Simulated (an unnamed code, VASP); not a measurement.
**CuF in two plane-wave programs**

One calculation is typed for both programs; each brings its own data sets. How far apart do they land? The cell is generated by rule, not measured, and may not be a known phase. The cell is taken from a series of runs on this material, whose earlier steps may have relaxed, scaled, displaced or heated it; both programs get it as it stands.

Main program and level: unnamed code; plane waves, with VASP 6.6.1 beside it; r2SCAN.

The structure was built from a prototype and need not be the compound's stable phase.

### Step 1. Set-up

It takes space group Pm-3m (No. 221, cubic). Conventional cell: a = 2.738 Å, b = 2.738 Å, c = 2.738 Å, α = 90.00°, β = 90.00°, γ = 90.00°. Nearest to Cu lie 8 F at 2.37 Å. Nearest to F lie 8 Cu at 2.37 Å. Farther neighbours and most contacts between anions are not listed.

As a file:

```cif
data_structure
_symmetry_space_group_name_H-M 'P 1'
_symmetry_Int_Tables_number 1
_cell_length_a 2.7385
_cell_length_b 2.7385
_cell_length_c 2.7385
_cell_angle_alpha 90.000
_cell_angle_beta 90.000
_cell_angle_gamma 90.000
_cell_volume 20.54
loop_
_atom_site_label
_atom_site_type_symbol
_atom_site_fract_x
_atom_site_fract_y
_atom_site_fract_z
_atom_site_occupancy
Cu1 Cu 0.00000 0.00000 0.00000 1
F2 F 0.50000 0.50000 0.50000 1
```

### Step 2. VASP: zone-centre phonons, r2SCAN

Second derivatives magnify differences that forces hide, and they need a tight electronic threshold.

Lines of VASP's logs that name or quote its potential files are left out.

The input, INCAR:

```
SYSTEM = CuF
PREC = Accurate
ENCUT = 660
EDIFF = 1E-08
NELM = 120
ISMEAR = 1
SIGMA = 0.15
LREAL = .FALSE.
ALGO = Normal
METAGGA = R2SCAN
LASPH = .TRUE.
NBANDS = 15
LORBIT = 11
LWAVE = .FALSE.
LCHARG = .FALSE.
ISIF = 2
IBRION = 6
NFREE = 2
POTIM = 0.015
NSW = 1
GGA_COMPAT = .FALSE.
LMIXTAU = .TRUE.
KPAR = 2
```

The input, POSCAR:

```
CuF
1.0
    2.7384665451      0.0000000000      0.0000000000
    0.0000000000      2.7384665451      0.0000000000
    0.0000000000      0.0000000000      2.7384665451
Cu F
1 1
Direct
    0.0000000000      0.0000000000      0.0000000000
    0.5000000000      0.5000000000      0.5000000000
```

The input, KPOINTS:

```
Automatic mesh
0
Gamma
16 16 16
0 0 0
```

Potentials, in the order of the species: Cu and F (PBE family, release 64).

Run with:

```bash
mpirun -np 2 vasp_std
```

Numbers of over 12 decimals in the logs are rounded to 6 here.

The log of the run:

```text
[banner, memory and clock lines left out]
running    2 mpi-ranks, on    1 nodes
 distrk:  each k-point on    1 cores,    2 groups
 distr:  one band on    1 cores,    1 groups

 POSCAR found type information on POSCAR CuF
 POSCAR found :  2 types and       2 ions
|                                                                             |
|               ----> ADVICE to this user running VASP <----                  |
|                                                                             |
|     You enforced a specific xc type in the INCAR file but a different       |
|     [... a line on the potential file left out ...]
|     I HOPE YOU KNOW WHAT YOU ARE DOING!                                     |
|                                                                             |

 LDA part: xc-table for (None), standard interpolation
 POSCAR, INCAR and KPOINTS ok, starting setup
 FFT: planning ... GRIDC
 FFT: planning ... GRID_SOFT
 FFT: planning ... GRID
 WAVECAR not read
 entering main loop
       N       E                     dE             d eps       ncg     rms          rms(c)
DAV:   1     0.121661844438E+03    0.12166E+03   -0.11324E+04  5275   0.233E+03
DAV:   2    -0.119983437474E+02   -0.13366E+03   -0.12017E+03  5189   0.377E+02
DAV:   3    -0.205149040510E+02   -0.85166E+01   -0.82409E+01  5805   0.973E+01
DAV:   4    -0.206154835192E+02   -0.10058E+00   -0.10054E+00  5658   0.101E+01
DAV:   5    -0.206171788702E+02   -0.16954E-02   -0.16953E-02  6602   0.133E+00    0.645E+00
DAV:   6    -0.167396601948E+02    0.38775E+01   -0.81320E+00  6056   0.789E+01    0.681E+00
DAV:   7    -0.157354134039E+02    0.10042E+01   -0.25341E+00  5741   0.498E+01    0.204E+00
DAV:   8    -0.157513355398E+02   -0.15922E-01   -0.29281E-01  6316   0.127E+01    0.530E-01
DAV:   9    -0.156797687909E+02    0.71567E-01   -0.50942E-02  6197   0.341E+00    0.292E-01
DAV:  10    -0.157493326007E+02   -0.69564E-01   -0.65248E-02  6158   0.435E+00    0.321E-01
DAV:  11    -0.157502129794E+02   -0.88038E-03   -0.12335E-03  6444   0.759E-01    0.220E-01
DAV:  12    -0.157507651166E+02   -0.55214E-03   -0.23898E-03  6154   0.115E+00    0.497E-02
DAV:  13    -0.157506171901E+02    0.14793E-03   -0.98146E-05  6401   0.154E-01    0.321E-02
DAV:  14    -0.157506876515E+02   -0.70461E-04   -0.76265E-05  7065   0.196E-01    0.364E-03
DAV:  15    -0.157506857796E+02    0.18720E-05   -0.38644E-06  6339   0.276E-02    0.344E-03
DAV:  16    -0.157506886758E+02   -0.28963E-05   -0.12070E-06  5013   0.146E-02    0.310E-03
DAV:  17    -0.157506887038E+02   -0.27979E-07   -0.77377E-07  6423   0.188E-02    0.692E-04
DAV:  18    -0.157506888248E+02   -0.12105E-06   -0.69755E-08  6297   0.580E-03    0.163E-04
DAV:  19    -0.157506887967E+02    0.28100E-07   -0.34557E-09  2888   0.138E-03    0.686E-05
DAV:  20    -0.157506887890E+02    0.77216E-08   -0.90920E-10  2650   0.682E-04
   1 F= -.15750689E+02 E0= -.15753217E+02  d E =0.758564E-02
[...]
2 F= -.15750646E+02 E0= -.15753184E+02  d E =0.761533E-02
[...]
3 F= -.15750646E+02 E0= -.15753184E+02  d E =0.761520E-02
[...]
4 F= -.15750672E+02 E0= -.15753203E+02  d E =0.759234E-02
 Finite differences progress:
  Degree of freedom:   2/  2
  Displacement:        1/  2
  Total:               3/  4
 bond charge predicted
       N       E                     dE             d eps       ncg     rms          rms(c)
DAV:   1    -0.157448585267E+02    0.58140E-02   -0.44667E+00 12150   0.170E+01    0.195E-01
DAV:   2    -0.157512075843E+02   -0.63491E-02   -0.84432E-02 13464   0.323E+00    0.762E-02
DAV:   3    -0.157505734650E+02    0.63412E-03   -0.11382E-03 13717   0.520E-01    0.444E-02
DAV:   4    -0.157505118430E+02    0.61622E-04   -0.62998E-04 12339   0.335E-01    0.220E-02
DAV:   5    -0.157506590055E+02   -0.14716E-03   -0.18202E-04 12568   0.226E-01    0.705E-03
DAV:   6    -0.157506747062E+02   -0.15701E-04   -0.28465E-05 13879   0.573E-02    0.668E-03
DAV:   7    -0.157506722898E+02    0.24164E-05   -0.56790E-07 13996   0.102E-02    0.532E-03
DAV:   8    -0.157506719475E+02    0.34227E-06   -0.30018E-06 12311   0.216E-02    0.601E-04
DAV:   9    -0.157506724668E+02   -0.51934E-06   -0.48527E-07 12535   0.748E-03    0.225E-04
DAV:  10    -0.157506724857E+02   -0.18873E-07   -0.19079E-08 14808   0.140E-03    0.264E-04
DAV:  11    -0.157506724766E+02    0.91031E-08   -0.40237E-09  9232   0.718E-04
   5 F= -.15750672E+02 E0= -.15753203E+02  d E =0.759235E-02
 Finite differences progress:
  Degree of freedom:   2/  2
  Displacement:        2/  2
  Total:               4/  4
```

From OUTCAR (step 2):

```text
ion  position               nearest neighbor table
   1  0.000  0.000  0.000-
   2  0.500  0.500  0.500-

  LATTYP: Found a simple cubic cell.
 ALAT       =     2.7384665451

 Subroutine GETGRP returns: Found 48 space group operations
 (whereof 48 operations were pure point group operations)

The static configuration has the point symmetry O_h .

 Found    165 irreducible k-points:

   k-points           NKPTS =    165   k-points in BZ     NKDIM =    165   number of bands    NBANDS=     15

   dimension x,y,z NGX =    24 NGY =   24 NGZ =   24
   dimension x,y,z NGXF=    48 NGYF=   48 NGZF=   48

   ENCUT  =  660.0 eV  48.51 Ry    6.96 a.u.   5.74  5.74  5.74*2*pi/ulx,y,z

   NELECT =      18.0000    total number of electrons

 k-points in reciprocal lattice and weights: Automatic mesh
   0.00000000  0.00000000  0.00000000       0.000
   0.06250000  0.00000000  0.00000000       0.001
   0.12500000  0.00000000  0.00000000       0.001
   0.18750000  0.00000000  0.00000000       0.001
   0.25000000  0.00000000  0.00000000       0.001
   0.31250000  0.00000000  0.00000000       0.001
   0.37500000  0.00000000  0.00000000       0.001
   0.43750000  0.00000000  0.00000000       0.001
   0.50000000  0.00000000  0.00000000       0.001
[...]
0.50000000  0.50000000  0.43750000       0.001
   0.50000000  0.50000000  0.50000000       0.000

 average (electrostatic) potential at core
       1 -69.9294       2 -79.5157

 E-fermi :   4.8759

 k-point     1 :       0.0000    0.0000    0.0000
  band No.  band energies     occupation
    ...
      6       2.9845      2.00000
      7       3.3581      2.00000
      8       4.4789      2.00117
      9       4.4791      2.00118
     10       4.4791      2.00118
     11      20.8646      0.00000
     12      20.8703      0.00000
     13      22.8160      0.00000
     14      22.8160      0.00000
     15      22.8227      0.00000

 k-point     2 :       0.0625    0.0000    0.0000
  band No.  band energies     occupation
    ...
      6       3.0471      2.00000
      7       3.5820      2.00000
      8       4.4808      2.00124
      9       4.4849      2.00142
     10       4.4849      2.00142
     11      20.0597      0.00000
     12      20.9121      0.00000
     13      22.8109      0.00000
     14      22.8109      0.00000
     15      23.5900      0.00000

 k-point     3 :       0.1250    0.0000    0.0000
  band No.  band energies     occupation
    ...
      6       3.2093      2.00000
      7       4.1404      2.00000
      8       4.4863      2.00148
      9       4.5019      2.00238
     10       4.5019      2.00238
     11      18.6673      0.00000
     12      21.0378      0.00000
     13      22.7918      0.00000
     14      22.7918      0.00000
     15      24.8900      0.00000

  Total       -0.0200254     -0.0186389     -0.0186389      0.0000000      0.0000000      0.0000000
  in kB       -1.5623145     -1.4541440     -1.4541440      0.0000000      0.0000000      0.0000000
  external PRESSURE =      -1.4902008 kB  Pullay stress =       0.0000000 kB

  energy-cutoff  :      660.00
  volume of cell :       20.54
      direct lattice vectors                 reciprocal lattice vectors
     2.738466545  0.000000000  0.000000000     0.365167872  0.000000000  0.000000000
     0.000000000  2.738466545  0.000000000     0.000000000  0.365167872  0.000000000
     0.000000000  0.000000000  2.738466545     0.000000000  0.000000000  0.365167872

 POSITION                                       TOTAL-FORCE (eV/Angst)
 -----------------------------------------------------------------------------------
      0.00000      0.00000      0.00000        -0.003677     -0.000000      0.000000
      1.35423      1.36923      1.36923         0.003677      0.000000     -0.000000
 -----------------------------------------------------------------------------------
    total drift:                               -0.001776     -0.000000      0.000001

  FREE ENERGIE OF THE ION-ELECTRON SYSTEM (eV)
  ---------------------------------------------------
  free  energy   TOTEN  =       -15.7506724766 eV

  energy  without entropy=      -15.7582648255  energy(sigma->0) =      -15.75320326

 Eigenvectors and eigenvalues of the dynamical matrix
 ----------------------------------------------------

   1 f  =    2.125989 THz    13.357983 2PiTHz   70.915363 cm-1     8.792380 meV
             X         Y         Z           dx          dy          dz
      0.000000  0.000000  0.000000     0.537101   -0.000000   -0.000000
      1.369233  1.369233  1.369233    -0.843518    0.000000    0.000000

   2 f  =    2.125989 THz    13.357983 2PiTHz   70.915363 cm-1     8.792380 meV
             X         Y         Z           dx          dy          dz
      0.000000  0.000000  0.000000    -0.000000   -0.537101    0.000000
      1.369233  1.369233  1.369233    -0.000000    0.843518    0.000000

   3 f  =    2.125989 THz    13.357983 2PiTHz   70.915363 cm-1     8.792380 meV
             X         Y         Z           dx          dy          dz
      0.000000  0.000000  0.000000    -0.000000   -0.000000   -0.537101
      1.369233  1.369233  1.369233     0.000000    0.000000    0.843518

   4 f/i=    0.141868 THz     0.891384 2PiTHz    4.732213 cm-1     0.586719 meV
             X         Y         Z           dx          dy          dz
      0.000000  0.000000  0.000000     0.843518   -0.000000   -0.000000
      1.369233  1.369233  1.369233     0.537101    0.000000    0.000000

   5 f/i=    0.141868 THz     0.891384 2PiTHz    4.732213 cm-1     0.586719 meV
             X         Y         Z           dx          dy          dz
      0.000000  0.000000  0.000000    -0.000000   -0.843518    0.000000
      1.369233  1.369233  1.369233    -0.000000   -0.537101    0.000000

   6 f/i=    0.141868 THz     0.891384 2PiTHz    4.732213 cm-1     0.586719 meV
             X         Y         Z           dx          dy          dz
      0.000000  0.000000  0.000000    -0.000000   -0.000000   -0.843518
      1.369233  1.369233  1.369233     0.000000    0.000000   -0.537101

 ELASTIC MODULI CONTR FROM IONIC RELAXATION (kBar)
 Direction    XX          YY          ZZ          XY          YZ          ZX
 --------------------------------------------------------------------------------
 XX           0.0000      0.0000      0.0000      0.0000      0.0000      0.0000
 YY           0.0000      0.0000      0.0000      0.0000      0.0000      0.0000
 ZZ           0.0000      0.0000      0.0000      0.0000      0.0000      0.0000
 XY           0.0000      0.0000      0.0000      0.0000      0.0000      0.0000
 YZ           0.0000      0.0000      0.0000      0.0000      0.0000      0.0000
 ZX           0.0000      0.0000      0.0000      0.0000      0.0000      0.0000
 --------------------------------------------------------------------------------

 total charge
# of ion       s       p       d       tot
------------------------------------------
    1        0.198   0.150   9.453   9.800
    2        1.749   4.318   0.000   6.066
--------------------------------------------------
tot          1.946   4.468   9.453  15.867

[... 3 further parts left out ...]
```

This run has no spin polarisation, so a moment on Cu, if there is one, isn't seen. The last energy, forces, stress and levels in OUTCAR belong to the last displaced cell, not to the cell of POSCAR. Oxides and halides of Cu are often magnetic insulators, and a metal at this level, without U or exact exchange, may be an artefact.

Levels, forces or a CONTCAR printed for this step are those of its last displaced cell, not of the structure at rest.

[end of part 1 of 2]

[Lines on the potential files, build, host, timing and source positions are cut from VASP's logs without a mark.]

[Logs are printed without paths, hosts, clocks, repeated set-up lines and the standing remarks that a program may print on its own settings, such as how far it seeks lower states.]

[Hosts, paths, dates, database ids (printed as entryN), source tags and the programs' standing remarks are cut or masked in the printed files.]

[VASP runs that did not converge can be left out without a line of their own.]
